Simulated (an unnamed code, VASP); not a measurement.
# TiTeS: VASP beside the unnamed code, part 3 of 3

Aim: how closely do two programs agree when they are given the same cell, functional and k mesh? The cell is taken from a series of runs on this material, whose earlier steps may have relaxed, scaled, displaced or heated it; both programs get it as it stands.

VASP 6.6.1 and the unnamed code.

So far: The structure; the unnamed code: zone-centre phonons, PBEsol, pair 1; VASP: zone-centre phonons, PBEsol, pair 1; Differences.

### Step 5. VASP: zone-centre phonons, PBEsol, pair 2

Level of this step: PBEsol, no spin polarisation; plane waves and PAW (Ti_sv, S, Te) (VASP).

Second derivatives magnify differences that forces hide, and they need a tight electronic threshold.

The input, INCAR:

```
SYSTEM = TiTeS
PREC = Accurate
ENCUT = 500
EDIFF = 1E-08
NELM = 120
ISMEAR = 1
SIGMA = 0.2
LREAL = .FALSE.
ALGO = Normal
GGA = PS
NBANDS = 18
LASPH = .TRUE.
LORBIT = 11
LWAVE = .FALSE.
LCHARG = .FALSE.
ISIF = 2
IBRION = 8
GGA_COMPAT = .FALSE.
NELMDL = -8
KPAR = 2
```

The input, POSCAR:

```
TiTeS
1.0
    3.4854096877      0.0000000000      0.0000000000
   -1.7427048439      3.0184533322      0.0000000000
    0.0000000000      0.0000000000     30.0000000000
Ti S Te
1 1 1
Direct
    0.0000000000      0.0000000000      0.3394500599
    0.3333333333      0.6666666667      0.3812650526
    0.6666666667      0.3333333333      0.2759515544
```

The input, KPOINTS:

```
Automatic mesh
0
Gamma
15 15 1
0 0 0
```

Potentials, in the order of the species: Ti_sv, S and Te (PBE family, release 64).

Started as:

```bash
> mpirun -np 2 vasp_std
```

Numbers of over 12 decimals in the logs are rounded to 6 here.

Log:

```text
[banner, memory and clock lines left out]
running    2 mpi-ranks, on    1 nodes
[...]
[... a notice as in an earlier step ...]

 LDA part: xc-table for (Slater+PW92), standard interpolation
 POSCAR, INCAR and KPOINTS ok, starting setup
[...]
entering main loop
       N       E                     dE             d eps       ncg     rms          rms(c)
DAV:   1     0.162044989366E+03    0.16204E+03   -0.10369E+04  1196   0.967E+02
DAV:   2     0.193740412254E+01   -0.16011E+03   -0.15628E+03  1280   0.233E+02
DAV:   3    -0.207541121930E+02   -0.22692E+02   -0.22565E+02  1698   0.810E+01
DAV:   4    -0.218802056746E+02   -0.11261E+01   -0.11221E+01  1368   0.180E+01
[...]
DAV:  31    -0.193231654473E+02   -0.12005E-06   -0.58942E-10   818   0.165E-04    0.321E-05
DAV:  32    -0.193231654773E+02   -0.29939E-07    0.11663E-10   758   0.717E-05    0.338E-05
DAV:  33    -0.193231654849E+02   -0.76152E-08    0.29480E-10   616   0.342E-05
   1 F= -.19323165E+02 E0= -.19323763E+02  d E =0.179333E-02
[...]
RMM:  12    -0.373412449526E-01   -0.13902E-07    0.32640E-07 10897   0.199E-04    0.123E-05
RMM:  13    -0.373412717675E-01   -0.26815E-07    0.33063E-09 10919   0.111E-04    0.368E-06
RMM:  14    -0.373412729296E-01   -0.11620E-08    0.96800E-08 10996   0.603E-05    0.128E-06
 first order change of Fermi-energy   0.32640E-03
 force on displaced ion       3 direction 1 :  -2.701   0.000  -0.001
 Linear response progress:
  Degree of freedom:   6/  6
       N       E                     dE             d eps       ncg     rms          rms(c)
RMM:   1    -0.897813015625E-01   -0.89781E-01    0.22452E-02  2269   0.122E+00
RMM:   2    -0.874950506854E-01    0.22863E-02   -0.50124E-03  2011   0.349E-01    0.116E-01
RMM:   3    -0.876184687264E-01   -0.12342E-03   -0.98781E-04  1958   0.190E-01    0.990E-02
RMM:   4    -0.876118467596E-01    0.66220E-05   -0.34118E-04  2018   0.132E-01    0.630E-02
[...]
RMM:  18    -0.876826504715E-01   -0.86385E-07   -0.21142E-07  2213   0.176E-04    0.681E-05
RMM:  19    -0.876826746589E-01   -0.24187E-07   -0.16567E-07  2243   0.790E-05    0.312E-05
RMM:  20    -0.876826783896E-01   -0.37308E-08   -0.67500E-08  2279   0.439E-05    0.286E-05
 first order change of Fermi-energy  -0.83687E+00
 force on displaced ion       3 direction 3 :  -0.000   0.000  -8.845
 Linear response finished
```

Parts of OUTCAR (step 5):

```text
  Total        0.5114390      0.5114390      0.0498214     -0.0000000     -0.0000000      0.0000000
  in kB        2.5962404      2.5962404      0.2529106     -0.0000000     -0.0000000      0.0000000
  external PRESSURE =       1.8151305 kB  Pullay stress =       0.0000000 kB

 POSITION                                       TOTAL-FORCE (eV/Angst)
 -----------------------------------------------------------------------------------
      0.00000      0.00000     10.18350        -0.000000     -0.000000      0.003453
     -0.00000      2.01230     11.43795        -0.000000      0.000000      0.020017
      1.74270      1.00615      8.27855         0.000000     -0.000000     -0.023470
 -----------------------------------------------------------------------------------
    total drift:                                0.000000     -0.000000      0.000124

[... 2 further parts left out ...]
```

### Step 6. The unnamed code: zone-centre phonons, PBEsol, pair 2

The same cell, functional, mesh and smearing now go to the unnamed code, which takes its cutoff from its data sets.

The cell is taken from a series of runs on this material, whose earlier steps may have relaxed, scaled, displaced or heated it; both programs get it as it stands.

The input, input.yaml:

```yaml
crystal:
  lattice:
    - [3.4854096877, 0.0, 0.0]
    - [-1.7427048439, 3.0184533322, 0.0]
    - [0.0, 0.0, 30.0]
  atoms:
    - { symbol: Ti, position: [0.0, 0.0, 0.3394500599] }
    - { symbol: S, position: [0.3333333333, 0.6666666667, 0.3812650526] }
    - { symbol: Te, position: [0.6666666667, 0.3333333333, 0.2759515544] }
  periodic: [true, true, false]
kpoints:
  mp_grid: { grid: [15, 15, 1] }
hamiltonian:
  xc: pbesol
  pseudopotentials: { kind: paw, paw: { folder: soft_1 }, xc_functional: pbe }
scf:
  occupations: { method: methfessel_paxton, width: 0.2 }
output:
  eigenvalues: true
phonons:
  method: dfpt
```

Started as:

```bash
> dft run input.yaml --threads 4 --pin off --max-ram 16384MiB --backend cpu --events-out ev --progress --plain --runs-dir out
```

Log:

```text
[...]
Crystal: 3 atoms, lattice volume = 315.616 Å³
Basis set: ecut = 420 eV, 6167 PW (Γ), exchange–correlation on 48×48×432 points (8 copies of the dense FFT grid, shifted against one another)
Bands: 21, of which v1, the nominal top of the filled ones, is band 17 counted from 1 (16 counted from 0)
Symmetry: 6 space group operations
k-points: 64 of 225 (irreducible under 2 space group operations, time reversal used)
[...]
k-point 63: bands = [... 13 lower, -8.2999, -8.1819, -7.1603, -6.8432, -4.4383, -3.7130, -3.3846, -2.4032, ... 4 higher]
  ° read free of the cell's end (the report's vacuum.weakly_bound_levels)
[...]
ASR residual: 7.616e-5 → 0.000e0 eV/Å²; symmetrization residual: 3.368e-5 eV/Å²
  ASR residual per site (eV/Å²): 4.00e-5 7.62e-5 4.83e-5
  Γ frequencies (cm⁻¹): 0.00 0.00 0.00 122.01 122.01 206.23 272.43 272.43 377.43
[...]
[key lines of the parts left out:]
SCF converged after 12 iterations
Free energy (F): -10263.491714 eV
Fermi energy:    -4.862346 eV
```

It took 2 min on 4 threads of Arm Neoverse V1, shared host; peak memory 1.8 GiB.

### Step 7. Comparison

What differs besides the data sets and the points named for the pairs above, as far as they apply: the data sets hold 34 valence electrons in the unnamed code (on its PAW soft_1 files) and 24 in VASP. Total energies have different zeros and are not compared.

Compared:

```
                  quantity  unnamed  VASP  difference
optical mode 1 to 2 (cm⁻¹)   122.0  122.2     -0.18 %
     optical mode 3 (cm⁻¹)   206.2  206.2     -0.01 %
optical mode 4 to 5 (cm⁻¹)   272.4  273.3     -0.31 %
     optical mode 6 (cm⁻¹)   377.4  377.8     -0.10 %
```

Modes are paired by rising frequency, not by their patterns, so a pair may set unlike modes beside each other; they are those without the splitting of longitudinal modes. Where the cell holds vacuum, a pressure given here is an average over it and none of the material.

### Step 8. Summary of results

```json
{
 "r.m.s. difference of the optical zone-centre modes, each program's sorted by frequency (zone-centre phonons, PBEsol, pair 1)": "0.50 cm⁻¹",
 "r.m.s. difference of the optical zone-centre modes, each program's sorted by frequency (zone-centre phonons, PBEsol, pair 2)": "0.53 cm⁻¹"
}
```

The r.m.s. difference of the optical zone-centre modes, each program's sorted by frequency is 0.50 cm⁻¹ (zone-centre phonons, PBEsol, pair 1). The data sets hold unlike numbers of valence electrons (34 in the unnamed code and 24 in VASP), so part of the differences may come from the potentials. Such differences can come from data sets, numerical settings and the points named under the comparisons, not from the functional's error against experiment.

[Lines on the potential files, build, host, timing and source positions are cut from VASP's logs without a mark.]

[Logs are printed without paths, hosts, clocks, repeated set-up lines and the standing remarks that a program may print on its own settings, such as how far it seeks lower states.]

[Hosts, paths, dates, database ids (printed as entryN), source tags and the programs' standing remarks are cut or masked in the printed files.]

[VASP runs that did not converge can be left out without a line of their own.]
